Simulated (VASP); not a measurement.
A convergence study with VASP on Mg$_{2}$Ge (antifluorite): one setting is varied, all else stays as given below, so the limit is that of these other settings. Each run relaxes cell and ions; the cell shown is the tightest run's result. The basis is that of the starting cell, so low cut-offs carry a Pulay error, which here makes the relaxed cell too small. Differences in volume are given as magnitudes, without sign.

```
Mg2Ge
1.0
    0.00000     3.20542     3.20542
    3.20542     0.00000     3.20542
    3.20542     3.20542     0.00000
Mg Ge
2 1
Direct
  0.25000   0.25000   0.25000
  0.75000   0.75000   0.75000
  0.00000   0.00000   0.00000
```

These are PBE GGA, VASP's PBE PAW potentials (set 64) (plane waves; VASP) values and carry that method's errors. The tightest run used: 700 eV cut-off, 5×5×5 Γ-centred mesh, Gaussian smearing of 0.050 eV, potentials Mg Ge_d.

The reference is ENCUT = 700, which took about 20 core-seconds. Times come from single runs on busy shared machines, so they are rough: good to a factor of about 2.

Of the settings ENCUT = 200; ENCUT = 250; ENCUT = 300; ENCUT = 350; ENCUT = 400; ENCUT = 450; ENCUT = 500; ENCUT = 550; ENCUT = 600; ENCUT = 650; ENCUT = 700, which is the lowest that keeps the difference from the reference in relaxed volume (Å³/atom) within 0.1 from there on, and what does it cost?

ENCUT = 350; its cost over the reference is about 1/2.
```tsv
setting	difference in relaxed volume (Å³/atom)	cost over the reference
ENCUT = 200	4.439	within a factor of 2
ENCUT = 250	1.604	within a factor of 2
ENCUT = 300	0.233	about 1/2
ENCUT = 350	0.005	about 1/2
ENCUT = 400	0.049	within a factor of 2
ENCUT = 450	0.041	within a factor of 2
ENCUT = 500	0.010	within a factor of 2
ENCUT = 550	0.005	within a factor of 2
ENCUT = 600	0.003	within a factor of 2
ENCUT = 650	0.001	within a factor of 2
ENCUT = 700	0.000	reference
```

Left out are rungs that failed or repeat a setting and relaxations that didn't move; long series are thinned to 24 rows.

The compound is Mg2Ge in the antifluorite structure.
